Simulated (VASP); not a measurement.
## Band-edge properties of SbAs

Aim: the gap of SbAs, the masses at its band edges and their response to strain. The cell is generated by rule, not measured, and may not be a known phase.

Method: LDA; plane waves and PAW (As, Sb), in the first sound run; inputs show where later runs differ, in VASP 6.6.1.

The structure was built from a prototype and need not be the compound's stable phase.

### Step 1. Set-up

It takes space group Pm-3m (No. 221, cubic). Conventional cell: a = 3.577 Å, b = 3.577 Å, c = 3.577 Å, α = 90.00°, β = 90.00°, γ = 90.00°. Nearest to As lie 8 Sb at 3.10 Å. Nearest to Sb lie 8 As at 3.10 Å. Farther neighbours are not listed.

As a file:

```xyz
2
Lattice="3.5767 0.0000 0.0000 0.0000 3.5767 0.0000 0.0000 0.0000 3.5767" Properties=species:S:1:pos:R:3 pbc="T T T"
As    0.0000    0.0000    0.0000
Sb    1.7883    1.7883    1.7883
```

### Step 2. Relaxation of the atoms

The cell is kept as given; the atoms are relaxed first, so that no residual force shifts the band edges.

Contents of INCAR:

```
SYSTEM = SbAs
PREC = Accurate
ENCUT = 400
EDIFF = 1E-06
NELM = 100
ISMEAR = 0
SIGMA = 0.02
LREAL = .FALSE.
ALGO = Normal
GGA = CA
NBANDS = 11
LORBIT = 11
LWAVE = .FALSE.
LCHARG = .FALSE.
KPAR = 4
IBRION = 2
NSW = 40
ISIF = 2
EDIFFG = -0.005
```

Contents of POSCAR:

```
SbAs
1.0
    3.5766800000      0.0000000000      0.0000000000
    0.0000000000      3.5766800000      0.0000000000
    0.0000000000      0.0000000000      3.5766800000
As Sb
1 1
Direct
    0.0000000000      0.0000000000      0.0000000000
    0.5000000000      0.5000000000      0.5000000000
```

Contents of KPOINTS:

```
Automatic mesh
0
Gamma
8 8 8
0 0 0
```

PAW data sets: As and Sb (LDA family, release 64).

Launch:

```sh
> mpirun -np 4 vasp_std
```

Output:

```text
[banner, memory and clock lines left out]
running    4 mpi-ranks, on    1 nodes
 distrk:  each k-point on    1 cores,    4 groups
 distr:  one band on    1 cores,    1 groups

 POSCAR found type information on POSCAR AsSb
 POSCAR found :  2 types and       2 ions
 LDA part: xc-table for (Slater(with rela. corr.)+CA(PZ))
 , standard interpolation
 POSCAR, INCAR and KPOINTS ok, starting setup
 FFT: planning ... GRIDC
 FFT: planning ... GRID_SOFT
 FFT: planning ... GRID
 WAVECAR not read
 entering main loop
       N       E                     dE             d eps       ncg     rms          rms(c)
DAV:   1     0.191446960814E+02    0.19145E+02   -0.34306E+03   770   0.609E+02
DAV:   2    -0.862547409046E+01   -0.27770E+02   -0.27006E+02  1099   0.989E+01
DAV:   3    -0.967767772356E+01   -0.10522E+01   -0.10433E+01   931   0.194E+01
DAV:   4    -0.968498093325E+01   -0.73032E-02   -0.73020E-02   899   0.190E+00
DAV:   5    -0.968503359270E+01   -0.52659E-04   -0.52659E-04   892   0.181E-01    0.275E+00
DAV:   6    -0.962372857500E+01    0.61305E-01   -0.23926E-01   806   0.163E+00    0.162E+00
DAV:   7    -0.962054760517E+01    0.31810E-02   -0.16416E-02   917   0.663E-01    0.633E-01
DAV:   8    -0.961946339514E+01    0.10842E-02   -0.39799E-03   821   0.263E-01    0.117E-01
DAV:   9    -0.961927925908E+01    0.18414E-03   -0.27773E-03   809   0.202E-01    0.553E-02
DAV:  10    -0.961920807500E+01    0.71184E-04   -0.53090E-04   836   0.953E-02    0.203E-02
DAV:  11    -0.961920803520E+01    0.39801E-07   -0.54323E-05   878   0.374E-02    0.732E-03
DAV:  12    -0.961920678738E+01    0.12478E-05   -0.42376E-06   834   0.124E-02    0.407E-03
DAV:  13    -0.961920632615E+01    0.46123E-06   -0.16071E-06   478   0.501E-03
   1 F= -.96192063E+01 E0= -.96188217E+01  d E =-.961921E+01
 curvature:   0.00 expect dE= 0.000E+00 dE for cont linesearch  0.000E+00
 trial: gam= 0.00000 g(F)=  0.000E+00 g(S)=  0.000E+00 ort = 0.000E+00 (trialstep = 0.100E+01)
 search vector abs. value=  0.100E-09
 reached required accuracy - stopping structural energy minimisation
```

Wall time 4.4 s (4 MPI ranks of Intel Xeon Platinum 8488C (Sapphire Rapids), shared host); peak memory 0.46 GiB.

Lines that name or quote the potential files are left out of all logs, and their timing lines are given in words.

OUTCAR, selected parts (step 2):

```text
ion  position               nearest neighbor table
   1  0.000  0.000  0.000-   2 3.10   2 3.10   2 3.10   2 3.10   2 3.10   2 3.10   2 3.10   2 3.10

  LATTYP: Found a simple cubic cell.
 ALAT       =     3.5766800000

 Subroutine GETGRP returns: Found 48 space group operations
 (whereof 48 operations were pure point group operations)

The static configuration has the point symmetry O_h .

 Found     35 irreducible k-points:

   k-points           NKPTS =     35   k-points in BZ     NKDIM =     35   number of bands    NBANDS=     11

   dimension x,y,z NGX =    24 NGY =   24 NGZ =   24
   dimension x,y,z NGXF=    48 NGYF=   48 NGZF=   48

   ENCUT  =  400.0 eV  29.40 Ry    5.42 a.u.   5.83  5.83  5.83*2*pi/ulx,y,z

   NELECT =      10.0000    total number of electrons

 k-points in reciprocal lattice and weights: Automatic mesh
   0.00000000  0.00000000  0.00000000       0.002
   0.12500000  0.00000000  0.00000000       0.012
   0.25000000  0.00000000  0.00000000       0.012
   0.37500000  0.00000000  0.00000000       0.012
   0.50000000  0.00000000  0.00000000       0.006
   0.12500000  0.12500000  0.00000000       0.023
   0.25000000  0.12500000  0.00000000       0.047
   0.37500000  0.12500000  0.00000000       0.047
   0.50000000  0.12500000  0.00000000       0.023
[...]
0.50000000  0.50000000  0.37500000       0.012
   0.50000000  0.50000000  0.50000000       0.002

 average (electrostatic) potential at core
       1 -50.7178       2 -86.4281

 E-fermi :   7.4404

 k-point     1 :       0.0000    0.0000    0.0000
  band No.  band energies     occupation
      1      -6.2909      2.00000
      2       1.3161      2.00000
      3       5.4971      2.00000
      4       5.4971      2.00000
      5       5.4971      2.00000
      6      11.0026      0.00000
      7      11.0026      0.00000
      8      13.2368      0.00000
      9      13.2368      0.00000
     10      13.2368      0.00000
    ...

 k-point     2 :       0.1250    0.0000    0.0000
  band No.  band energies     occupation
      1      -6.1173      2.00000
      2       0.7975      2.00000
      3       5.3930      2.00000
      4       5.6802      2.00000
      5       5.6802      2.00000
      6      11.1643      0.00000
      7      11.8810      0.00000
      8      12.6225      0.00000
      9      12.6995      0.00000
     10      12.6995      0.00000
    ...

 k-point     3 :       0.2500    0.0000    0.0000
  band No.  band energies     occupation
      1      -5.6021      2.00000
      2      -0.4962      2.00000
      3       5.5687      2.00000
      4       6.2201      2.00000
      5       6.2201      2.00000
      6      10.6277      0.00000
      7      11.4067      0.00000
      8      11.4067      0.00000
      9      11.6494      0.00000
     10      14.7146      0.00000
    ...

  Total       -1.0763804     -1.0763804     -1.0763804      0.0000000      0.0000000      0.0000000
  in kB      -37.6908646    -37.6908646    -37.6908646      0.0000000      0.0000000      0.0000000
  external PRESSURE =     -37.6908646 kB  Pullay stress =       0.0000000 kB

  energy-cutoff  :      400.00
  volume of cell :       45.76
      direct lattice vectors                 reciprocal lattice vectors
     3.576680000  0.000000000  0.000000000     0.279588892  0.000000000  0.000000000
     0.000000000  3.576680000  0.000000000     0.000000000  0.279588892  0.000000000
     0.000000000  0.000000000  3.576680000     0.000000000  0.000000000  0.279588892

 POSITION                                       TOTAL-FORCE (eV/Angst)
 -----------------------------------------------------------------------------------
      0.00000      0.00000      0.00000         0.000000      0.000000      0.000000
      1.78834      1.78834      1.78834         0.000000      0.000000      0.000000
 -----------------------------------------------------------------------------------
    total drift:                               -0.000000     -0.000000     -0.000000

  FREE ENERGIE OF THE ION-ELECTRON SYSTEM (eV)
  ---------------------------------------------------
  free  energy   TOTEN  =        -9.6192063262 eV

  energy  without entropy=       -9.6184371293  energy(sigma->0) =       -9.61882173

 reached required accuracy - stopping structural energy minimisation

 total charge
# of ion       s       p       d       tot
------------------------------------------
    1        1.333   1.286   0.035   2.655
    2        1.275   1.012   0.050   2.337
--------------------------------------------------
tot          2.608   2.299   0.086   4.992

[... 3 further parts left out ...]
```

CONTCAR:

```
SbAs
   1.00000000000000
     3.5766800000000001    0.0000000000000000    0.0000000000000000
     0.0000000000000000    3.5766800000000001    0.0000000000000000
     0.0000000000000000    0.0000000000000000    3.5766800000000001
  As              Sb
     1     1
Direct
     0.0000000000000000    0.0000000000000000    0.0000000000000000
     0.5000000000000000    0.5000000000000000    0.5000000000000000
```

The k-mesh is coarse for a metal. The run keeps the 48 symmetry operations of its start, so it cannot find a distortion of lower symmetry.

The forces vanish from the start, and no atom moves.

This step gave:

* electronic steps: 13
* electrons: 10
* bands: 11
* irreducible k points: 35
* symmetry operations: 48
* free energy (TOTEN): -9.619 eV
* energy at zero smearing: -9.619 eV
* Fermi energy: 7.440 eV
* pressure: -3.769 GPa
* metallic: yes

### Step 3. Bands on a dense mesh

A dense even mesh and a path are solved together, since either alone can miss a band edge.

Changes to INCAR since step 2:

```diff
@@ -10,3 +10,3 @@
 GGA = CA
-NBANDS = 11
+NBANDS = 17
 LORBIT = 11
@@ -15,5 +15,2 @@
 KPAR = 4
-IBRION = 2
-NSW = 40
 ISIF = 2
-EDIFFG = -0.005
```

POSCAR is that of step 2.

Contents of KPOINTS:

```
Automatic mesh
0
Gamma
12 12 12
0 0 0
```

Contents of KPOINTS_OPT:

```
Line mode
24
Line-mode
Reciprocal
  0.00000000   0.00000000   0.00000000 GAMMA
  0.00000000   0.50000000   0.00000000 X

  0.00000000   0.50000000   0.00000000 X
  0.50000000   0.50000000   0.00000000 M

  0.50000000   0.50000000   0.00000000 M
  0.00000000   0.00000000   0.00000000 GAMMA

  0.00000000   0.00000000   0.00000000 GAMMA
  0.50000000   0.50000000   0.50000000 R

  0.50000000   0.50000000   0.50000000 R
  0.00000000   0.50000000   0.00000000 X

  0.50000000   0.50000000   0.00000000 M
  0.50000000   0.50000000   0.50000000 R
```

Launch:

```sh
> mpirun -np 4 vasp_std
```

Output:

```text
[... set-up lines as in an earlier step ...]
 entering main loop
       N       E                     dE             d eps       ncg     rms          rms(c)
DAV:   1     0.163445855809E+02    0.16345E+02   -0.31092E+03  2856   0.390E+02
DAV:   2    -0.872566272979E+01   -0.25070E+02   -0.23993E+02  3805   0.782E+01
DAV:   3    -0.969265655550E+01   -0.96699E+00   -0.95249E+00  3452   0.134E+01
DAV:   4    -0.969741948782E+01   -0.47629E-02   -0.47624E-02  3699   0.121E+00
DAV:   5    -0.969745672838E+01   -0.37241E-04   -0.37240E-04  3589   0.108E-01    0.273E+00
DAV:   6    -0.963925698374E+01    0.58200E-01   -0.21079E-01  3195   0.105E+00    0.156E+00
DAV:   7    -0.963543272747E+01    0.38243E-02   -0.92885E-03  3757   0.376E-01    0.669E-01
DAV:   8    -0.963403379990E+01    0.13989E-02   -0.17146E-03  3228   0.148E-01    0.537E-02
DAV:   9    -0.963401048508E+01    0.23315E-04   -0.12192E-04  3772   0.376E-02    0.289E-02
DAV:  10    -0.963400947700E+01    0.10081E-05   -0.11955E-05  3213   0.144E-02    0.316E-03
DAV:  11    -0.963400942127E+01    0.55739E-07   -0.26306E-07  2741   0.251E-03
   1 F= -.96340094E+01 E0= -.96338899E+01  d E =-.238977E-03
 Start KPOINTS_OPT (optional k-point list driver)
k-point batch [1-84\144]
       N       E                     dE             ncg
DAV:   1     0.418993708731E+04   -0.11244E+05     2856
DAV:   2     0.198414146638E+04   -0.22058E+04     3858
DAV:   3     0.189133837652E+04   -0.92803E+02     3310
DAV:   4     0.189088839667E+04   -0.44998E+00     3818
DAV:   5     0.189088517438E+04   -0.32223E-02     3483
DAV:   6     0.189088513897E+04   -0.35407E-04     3771
DAV:   7     0.189088513853E+04   -0.43881E-06     2866
k-point batch [85-144\144]
       N       E                     dE             ncg
DAV:   1     0.474581632092E+04   -0.17470E+05     2040
DAV:   2     0.324222833426E+04   -0.15036E+04     2656
DAV:   3     0.318767727203E+04   -0.54551E+02     2851
DAV:   4     0.318742719134E+04   -0.25008E+00     2680
DAV:   5     0.318742514799E+04   -0.20434E-02     2858
DAV:   6     0.318742512359E+04   -0.24393E-04     2627
DAV:   7     0.318742512327E+04   -0.31813E-06     2326
```

Elapsed: 9.4 s, on 4 MPI ranks; peak memory 0.66 GiB.

From OUTCAR (step 3):

```text
The static configuration has the point symmetry O_h .

 Found     84 irreducible k-points:

   k-points           NKPTS =     84   k-points in BZ     NKDIM =     84   number of bands    NBANDS=     17

   NELECT =      10.0000    total number of electrons

 E-fermi :   7.4990

 k-point     1 :       0.0000    0.0000    0.0000
  band No.  band energies     occupation
      1      -6.2956      2.00000
      2       1.3090      2.00000
      3       5.4929      2.00000
      4       5.4929      2.00000
      5       5.4929      2.00000
      6      11.0032      0.00000
      7      11.0032      0.00000
      8      13.2316      0.00000
      9      13.2316      0.00000
     10      13.2316      0.00000
    ...

 k-point     2 :       0.0833    0.0000    0.0000
  band No.  band energies     occupation
      1      -6.2184      2.00000
      2       1.0737      2.00000
      3       5.4257      2.00000
      4       5.5743      2.00000
      5       5.5743      2.00000
      6      11.0751      0.00000
      7      11.4772      0.00000
      8      12.8727      0.00000
      9      12.9850      0.00000
     10      12.9850      0.00000
    ...

  Total       -1.2871695     -1.2871695     -1.2871695      0.0000000     -0.0000000      0.0000000
  in kB      -45.0719197    -45.0719197    -45.0719197      0.0000000     -0.0000000      0.0000000
  external PRESSURE =     -45.0719197 kB  Pullay stress =       0.0000000 kB

  FREE ENERGIE OF THE ION-ELECTRON SYSTEM (eV)
  ---------------------------------------------------
  free  energy   TOTEN  =        -9.6340094213 eV

  energy  without entropy=       -9.6337704439  energy(sigma->0) =       -9.63388993

 total charge
# of ion       s       p       d       tot
------------------------------------------
    1        1.329   1.286   0.036   2.651
    2        1.268   1.016   0.051   2.335
--------------------------------------------------
tot          2.597   2.302   0.087   4.986

[... 7 parts as in an earlier step ...]

[... 6 further parts left out ...]
```

This step gave:

- electronic steps: 11
- bands: 17
- irreducible k points: 84
- free energy (TOTEN): -9.634 eV
- energy at zero smearing: -9.634 eV
- Fermi energy: 7.499 eV
- pressure: -4.507 GPa

Electronic bands along the path, in eV, zero at the Fermi level; # counts the bands kept:

| point | #1 | #2 | #3 | #4 | #5 | #6 | #7 | #8 |
| --- | --- | --- | --- | --- | --- | --- | --- | --- |
| Γ | -6.19 | -2.01 | -2.01 | -2.01 | 3.50 | 3.50 | 5.73 | 5.73 |
| 0.48 of the way | -7.87 | -1.97 | -1.34 | -1.34 | 3.27 | 4.03 | 4.03 | 4.10 |
| X | -10.55 | -0.53 | 0.35 | 0.36 | 0.36 | 1.39 | 1.39 | 5.98 |
| 0.48 of the way | -9.95 | -3.69 | -3.13 | 0.67 | 1.91 | 2.46 | 3.06 | 7.92 |
| M | -8.73 | -5.84 | -5.84 | 1.10 | 2.74 | 4.01 | 4.01 | 6.57 |
| 0.48 of the way | -8.34 | -4.57 | -0.64 | -0.52 | 0.87 | 3.30 | 4.70 | 7.00 |
| Γ | -6.19 | -2.01 | -2.01 | -2.01 | 3.50 | 3.50 | 5.73 | 5.73 |
| 0.52 of the way | -8.30 | -3.75 | -3.75 | -1.37 | 1.64 | 1.64 | 3.60 | 8.97 |
| R | -7.36 | -2.90 | -2.90 | -2.90 | -2.74 | -2.74 | -2.74 | 14.15 |
| 0.48 of the way | -9.16 | -3.99 | -3.40 | -1.80 | -1.40 | 2.47 | 3.00 | 8.91 |
| X | -10.55 | -0.53 | 0.35 | 0.36 | 0.36 | 1.39 | 1.39 | 5.98 |
| jump to M | -8.73 | -5.84 | -5.84 | 1.10 | 2.74 | 4.01 | 4.01 | 6.57 |
| 0.48 of the way | -8.22 | -5.14 | -5.14 | -1.15 | -0.31 | 0.90 | 0.90 | 10.11 |
| R | -7.36 | -2.90 | -2.90 | -2.90 | -2.74 | -2.74 | -2.74 | 14.15 |

Of the projections kept (As, Sb), the largest for each band there; the rest of the weight can lie on other orbitals:

| point | #1 | #2 | #3 | #4 | #5 | #6 | #7 | #8 |
| --- | --- | --- | --- | --- | --- | --- | --- | --- |
| Γ | Sb 0.51 | As 0.58 | As 0.58 | As 0.58 | Sb 0.65 | Sb 0.65 | Sb 0.54 | Sb 0.54 |
| X | Sb 0.91 | Sb 0.60 | As 0.60 | As 0.95 | As 0.95 | Sb 0.95 | Sb 0.95 | As 1.00 |
| M | Sb 0.99 | As 0.50 | As 0.50 | As 1.00 | Sb 1.00 | As 0.54 | As 0.54 | As 0.61 |
| Γ | Sb 0.51 | As 0.58 | As 0.58 | As 0.58 | Sb 0.65 | Sb 0.65 | Sb 0.54 | Sb 0.54 |
| R | Sb 1.00 | As 0.93 | As 0.93 | As 0.93 | Sb 0.94 | Sb 0.94 | Sb 0.94 | Sb 0.71 |
| X | Sb 0.91 | Sb 0.60 | As 0.60 | As 0.95 | As 0.95 | Sb 0.95 | Sb 0.95 | As 1.00 |

The electronic bands as a text plot (rows in eV, shown from -8.0 to 5.2 only):

```
    4.9 |  *  *              ***
    4.3 | ****           **** ***   **               *
    3.8 |****        ****    *  ** ** *  *            *   *
    3.2 |   **      **   *  *  *  *    **           ****
    2.7 |     *    ** ******         *    *        **      *
    2.1 |    *    ****        *        **          *   ** *
    1.6 |     ******       *          *    *             * **
    1.0 |        *  ******  *         *  *              * *
    0.5 |      *****      *  *         *    *     *    ***  **
   -0.1 |      * *         ***       *    *           ***  *
   -0.6 |     ***            **         *  *     *   **  *  ***
   -1.2 |   ***  **         * **    *       **      ** **    * *
   -1.7 | ****                 *** *     *   *  *  **         *
   -2.2 |***      *              ****         ** ***  **      ***
   -2.8 |          *       *   **    *    *   ****   **        **
   -3.3 |          *          *       **   * ***   ***          *
   -3.9 |           *     *             ******  *****          *
   -4.4 |           **       *                    *           *
   -5.0 |            *   * **                                *
   -5.5 |             * ***                               ***
   -6.1 |*             *         **
   -6.6 | *                     *  **
   -7.2 |  *                   *     *        **                *
   -7.7 |   *                 *       **     *  **            **
         Γ      X      M          Γ            R        X|M     R
```

At -4.5 GPa the cell is away from the equilibrium volume of this level: left free, it would shrink.

(Part 1 of 3 ends here.)

[Lines on the potential files, build, host, timing and source positions are cut from VASP's logs without a mark.]

[Logs are printed without paths, hosts, clocks, repeated set-up lines and the standing remarks that a program may print on its own settings, such as how far it seeks lower states.]

[Hosts, paths, dates, database ids (printed as entryN), source tags and the programs' standing remarks are cut or masked in the printed files.]

[In band tables of VASP the shares of atoms and orbitals are scaled to a sum of 1 inside the atoms' spheres.]
